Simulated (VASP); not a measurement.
# DyN (F-43m) in VASP: single point with PBEsol

Aim: the single point of DyN with PBEsol.

Program: VASP 6.6.1. These are calculated values, not measurements. Logs are shortened: lines on timing, memory, paths and dates and some standing lists are left out, and cuts for length are marked.

## (1) The cell of the first run

It takes space group F-43m (No. 216, cubic). The conventional cell has a = 5.171 Å, b = 5.171 Å, c = 5.171 Å, α = 90.00°, β = 90.00°, γ = 90.00°. Dy (site symmetry -43m) has 4 N at 2.24 Å within 3.0 Å. Within 3.0 Å of N (site symmetry -43m) lie 4 Dy at 2.24 Å.

## (2) Single point, PBEsol, collinear spin, ferromagnetic start

The input, INCAR:

```
SYSTEM = DyN
PREC = Accurate
ENCUT = 520
EDIFF = 1E-6
ISMEAR = 0
SIGMA = 0.05
LREAL = .False.
LASPH = .True.
NELM = 150
ALGO = Normal
ISIF = 2
LWAVE = .False.
LCHARG = .False.
ISPIN = 2
MAGMOM = 5.34 0
LORBIT = 11
LMAXMIX = 6
GGA = PS
NBANDS = 24
```

The input, KPOINTS:

```
Automatic mesh
0
Gamma
  10 10 10
  0 0 0
```

The input, POSCAR:

```
DyN
1.0
    0.0000000000      2.5852809168      2.5852809168
    2.5852809168      0.0000000000      2.5852809168
    2.5852809168      2.5852809168      0.0000000000
Dy N
1 1
Direct
    0.0000000000      0.0000000000      0.0000000000
    0.2500000000      0.2500000000      0.2500000000
```

Potentials or basis: VASP PAW PBE potentials, release 64 (Dy, N).

Launch:

```
$ cat potpaw_PBE.64/Dy/POTCAR potpaw_PBE.64/N/POTCAR > POTCAR
$ mpirun -np 1 vasp_std > vasp.out
```

OUTCAR:

```text
SYSTEM = DyN
   PREC = Accurate
   ENCUT = 520
   EDIFF = 1E-6
   ISMEAR = 0
   LREAL = .False.
   LASPH = .True.
   NELM = 150
   ISIF = 2
   ISPIN = 2
   LORBIT = 11
   GGA = PS

 ion  position               nearest neighbor table
   1  0.000  0.000  0.000-   2 2.24   2 2.24   2 2.24   2 2.24
   2  0.250  0.250  0.250-   1 2.24   1 2.24   1 2.24   1 2.24

  LATTYP: Found a face centered cubic cell.
 ALAT       =     5.1705618336

  Lattice vectors:

 A1 = (   0.0000000000,   2.5852809168,   2.5852809168)
 A2 = (   2.5852809168,   0.0000000000,   2.5852809168)
 A3 = (   2.5852809168,   2.5852809168,   0.0000000000)

Analysis of symmetry for initial positions (statically):
=====================================================================
 Subroutine PRICEL returns:
 Original cell was already a primitive cell.

 Routine SETGRP: Setting up the symmetry group for a
 face centered cubic supercell.

 Subroutine GETGRP returns: Found 24 space group operations
 (whereof 24 operations were pure point group operations)
 out of a pool of 48 trial point group operations.

The static configuration has the point symmetry T_d .

Analysis of symmetry for dynamics (positions and initial velocities):
=====================================================================
 Subroutine PRICEL returns:
 Original cell was already a primitive cell.

 Routine SETGRP: Setting up the symmetry group for a
 face centered cubic supercell.

 Subroutine GETGRP returns: Found 24 space group operations
 (whereof 24 operations were pure point group operations)
 out of a pool of 48 trial point group operations.

The dynamic configuration has the point symmetry T_d .

Analysis of structural, dynamic, and magnetic symmetry:
=====================================================================
 Subroutine PRICEL returns:
 Original cell was already a primitive cell.

 Routine SETGRP: Setting up the symmetry group for a
 face centered cubic supercell.

 Subroutine GETGRP returns: Found 24 space group operations
 (whereof 24 operations were pure point group operations)
 out of a pool of 48 trial point group operations.

The overall configuration has the point symmetry T_d .

 Subroutine INISYM returns: Found 24 space group operations
 (whereof 24 operations are pure point group operations),
 and found     1 'primitive' translations

----------------------------------------------------------------------------------------

                                     Primitive cell

  volume of cell :      34.5584

  direct lattice vectors                    reciprocal lattice vectors
     0.000000000  2.585280917  2.585280917    -0.193402580  0.193402580  0.193402580
     2.585280917  0.000000000  2.585280917     0.193402580 -0.193402580  0.193402580
     2.585280917  2.585280917  0.000000000     0.193402580  0.193402580 -0.193402580

  length of vectors
     3.656139335  3.656139335  3.656139335     0.334983095  0.334983095  0.334983095

  position of ions in fractional coordinates (direct lattice)
     0.000000000  0.000000000  0.000000000
     0.250000000  0.250000000  0.250000000

  ion indices of the primitive-cell ions
   primitive index   ion index
                 1           1
                 2           2

----------------------------------------------------------------------------------------

 KPOINTS: Automatic mesh

Automatic generation of k-mesh.
 Grid dimensions read from file:
 generate k-points for:   10   10   10

 Generating k-lattice:

  Cartesian coordinates                     Fractional coordinates (reciprocal lattice)
    -0.019340258  0.019340258  0.019340258     0.100000000  0.000000000  0.000000000
     0.019340258 -0.019340258  0.019340258     0.000000000  0.100000000  0.000000000
     0.019340258  0.019340258 -0.019340258     0.000000000  0.000000000  0.100000000

  Length of vectors
     0.033498310  0.033498310  0.033498310

  Shift w.r.t. Gamma in fractional coordinates (k-lattice)
     0.000000000  0.000000000  0.000000000

 Subroutine IBZKPT returns following result:
 ===========================================

 Found     47 irreducible k-points:

 Following reciprocal coordinates:
            Coordinates               Weight
  0.000000  0.000000  0.000000      1.000000
  0.100000  0.000000  0.000000      8.000000
  0.200000  0.000000  0.000000      8.000000
  0.300000  0.000000  0.000000      8.000000
  0.400000  0.000000  0.000000      8.000000
  0.500000  0.000000  0.000000      4.000000
[... 16 lines left out ...]
  0.300000  0.300000  0.000000      6.000000
  0.400000  0.300000  0.000000     24.000000
 [... further k-points ...]
   k-points           NKPTS =     47   k-points in BZ     NKDIM =     47   number of bands    NBANDS=     24
   number of dos      NEDOS =    301   number of ions     NIONS =      2
   total plane-waves  NPLWV =  21952
   dimension x,y,z NGX =    28 NGY =   28 NGZ =   28
   dimension x,y,z NGXF=    56 NGYF=   56 NGZF=   56
   ions per type =               1   1
   NGX,Y,Z   is equivalent  to a cutoff of  12.73, 12.73, 12.73 a.u.
   NGXF,Y,Z  is equivalent  to a cutoff of  25.46, 25.46, 25.46 a.u.
 SYSTEM =  DyN
   PREC   = accura    normal or accurate (medium, high low for compatibility)
   ISTART =      0    job   : 0-new  1-cont  2-samecut
   ICHARG =      2    charge: 1-file 2-atom 10-const
   ISPIN  =      2    spin polarized calculation?
   LNONCOLLINEAR =      F non collinear calculations
   LSORBIT =      F    spin-orbit coupling
   LASPH  =      T    aspherical Exc in radial PAW
   ENCUT  =  520.0 eV  38.22 Ry    6.18 a.u.   6.80  6.80  6.80*2*pi/ulx,y,z
   NELM   =    150;   NELMIN=  2; NELMDL= -5     # of ELM steps
   EDIFF  = 0.1E-05   stopping-criterion for ELM
   LREAL  =      F    real-space projection
   EDIFFG = 0.1E-04   stopping-criterion for IOM
   NSW    =      0    number of steps for IOM
   IBRION =     -1    ionic relax: 0-MD 1-quasi-New 2-CG
   NFREE  =      0    steps in history (QN), initial steepest desc. (CG)
   ISIF   =      2    stress and relaxation
   ISYM   =      2    0-nonsym 1-usesym 2-fastsym
   POTIM  = 0.5000    time-step for ionic-motion
   TEBEG  =    0.0;   TEEND  =   0.0 temperature during run
   PSTRESS=    0.0 pullay stress
   NELECT =      25.0000    total number of electrons
   NUPDOWN=      -1.0000    fix difference up-down
   EMIN   =  10.00;   EMAX   =-10.00  energy-range for DOS
   EFERMI =   0.00;   METHOD = LEGACY
   ISMEAR =     0;   SIGMA  =   0.05  broadening in eV -4-tet -1-fermi 0-gaus
   EFERMI_NEDOS =   21; number of points for ismear=-14 and -15
   IALGO  =     38    algorithm
   IMIX   =      4    mixing-type and parameters
     AMIX     =   0.40;   BMIX     =  1.00
     AMIX_MAG =   1.60;   BMIX_MAG =  1.00
  volume/ion in A,a.u.               =      17.28       116.61
  Fermi-wavevector in a.u.,A,eV,Ry     =   1.469616  2.777171 29.385456  2.159770
  Thomas-Fermi vector in A             =   2.584972
   LORBIT       =     11    0 simple, 1 ext, 2 COOP (PROOUT), +10 PAW based schemes
   GGA     = PS    functional components
   LHFCALC =     F    Hartree Fock is set to
   AEXX    =    0.0000 exact exchange contribution
   IVDW    =     0    specifies the selected vdW correction
   LEPSILON=     F    determine dielectric tensor
   LRPA    =     F    only Hartree local field effects (RPA)
 spin polarized calculation
 Gauss-broadening in eV      SIGMA  =   0.05
  energy-cutoff  :      520.00
  volume of cell :       34.56
 maximum number of plane-waves:       944
   NGX = 13   NGY = 13   NGZ = 13

 number of electron      25.0000002 magnetization       5.0002281

 Free energy of the ion-electron system (eV)
  ---------------------------------------------------
  ext. energy  EPLUGINS =         0.00000000
  ---------------------------------------------------
  free energy    TOTEN  =       -19.49793634 eV

  energy without entropy =      -19.48713110  energy(sigma->0) =      -19.49253372

 E-fermi :   2.7996     XC(G=0): -10.9941

 val. band max:        2.7880763039   @ k =   0.2000   0.0000   0.0000
 cond. band min:       2.8020965510   @ k =   0.2000   0.1000   0.0000
 fundamental gap:      0.0140202471
 Fermi energy:         2.7996289729

 spin component 1

 k-point     1 :       0.0000    0.0000    0.0000
  band No.  band energies     occupation
      1     -43.7663      1.00000
      2     -19.2268      1.00000
      3     -19.2268      1.00000
      4     -19.2268      1.00000
      5     -10.5006      1.00000
      6      -1.1448      1.00000
[... 16 lines left out ...]
     23      17.4794      0.00000
     24      17.4794      0.00000
[... 598 lines left out ...]
      2     -19.9004      1.00000
      3     -19.4441      1.00000
      4     -19.4193      1.00000
      5      -9.3941      1.00000
      6      -1.4095      1.00000
[... 16 lines left out ...]
     23      16.8509      0.00000
     24      18.0621      0.00000

 [... further k-points ...]

 spin component 2

 k-point     1 :       0.0000    0.0000    0.0000
  band No.  band energies     occupation
      1     -41.6307      1.00000
      2     -17.6962      1.00000
      3     -17.6962      1.00000
      4     -17.6962      1.00000
      5     -10.3204      1.00000
      6      -0.0553      1.00000
[... 16 lines left out ...]
     23      17.8243      0.00000
     24      17.8243      0.00000
[... 598 lines left out ...]
      2     -18.5371      1.00000
      3     -17.9565      1.00000
      4     -17.9258      1.00000
      5      -9.0758      1.00000
      6      -0.9900      1.00000
[... 16 lines left out ...]
     23      17.1452      0.00000
     24      18.4714      0.00000

 [... further k-points ...]

------------------------ aborting loop because EDIFF is reached ----------------------------------------

  FORCE on cell =-STRESS in cart. coord.  units (eV):
  Direction    XX          YY          ZZ          XY          YZ          ZX
  --------------------------------------------------------------------------------------
  -------------------------------------------------------------------------------------
  Total        0.0048645      0.0048645      0.0048645      0.0000000     -0.0000000      0.0000000
  in kB        0.2255254      0.2255254      0.2255254      0.0000000     -0.0000000      0.0000000
  external PRESSURE =       0.2255254 kB  Pullay stress =       0.0000000 kB

 VOLUME and BASIS-vectors are now :
 -----------------------------------------------------------------------------
  energy-cutoff  :      520.00
  volume of cell :       34.56
      direct lattice vectors                 reciprocal lattice vectors
     0.000000000  2.585280917  2.585280917    -0.193402580  0.193402580  0.193402580
     2.585280917  0.000000000  2.585280917     0.193402580 -0.193402580  0.193402580
     2.585280917  2.585280917  0.000000000     0.193402580  0.193402580 -0.193402580

 POSITION                                       TOTAL-FORCE (eV/Angst)
 -----------------------------------------------------------------------------------
      0.00000      0.00000      0.00000        -0.000000     -0.000000     -0.000000
      1.29264      1.29264      1.29264         0.000000      0.000000      0.000000
 -----------------------------------------------------------------------------------
    total drift:                                0.000000      0.000000      0.000000

  FREE ENERGIE OF THE ION-ELECTRON SYSTEM (eV)
  ---------------------------------------------------
  free  energy   TOTEN  =       -19.4979363445 eV

  energy  without entropy=      -19.4871310960  energy(sigma->0) =      -19.49253372

 total charge

# of ion       s       p       d       f       tot
--------------------------------------------------
    1        2.131   5.883   0.751   9.081  17.846
    2        1.259   2.424   0.000   0.000   3.683
--------------------------------------------------
tot          3.390   8.307   0.751   9.081  21.529

 magnetization (x)

# of ion       s       p       d       f       tot
--------------------------------------------------
    1        0.007  -0.044   0.043   4.857   4.863
    2       -0.002   0.059   0.000   0.000   0.057
--------------------------------------------------
tot          0.005   0.015   0.043   4.857   4.920
```

Run time: 5.2 min. Hardware: 1 thread of Intel Xeon Platinum 8259CL at 2.50GHz (Skylake/Cascade Lake), shared host; peak memory 0.23 GiB.

What came out:

- Free energy: -19.4979 eV
- Pressure: 0.0 GPa
- Band gap on the k mesh: zero (filled and empty bands overlap)
- Net moment: 5.00 μB per cell
- Site moments: Dy +4.86; N +0.06 μB
- Valence electrons inside the program's atomic spheres: Dy 17.85; N 3.68

Caveat: the magnetic or orbital state may not be the lowest; the PAW data sets were made with another functional, which shifts forces and pressure a little; spin-orbit coupling is left out, which moves the levels of the heavy elements; semilocal functionals describe open f shells poorly, which spoils levels, moments and volumes.
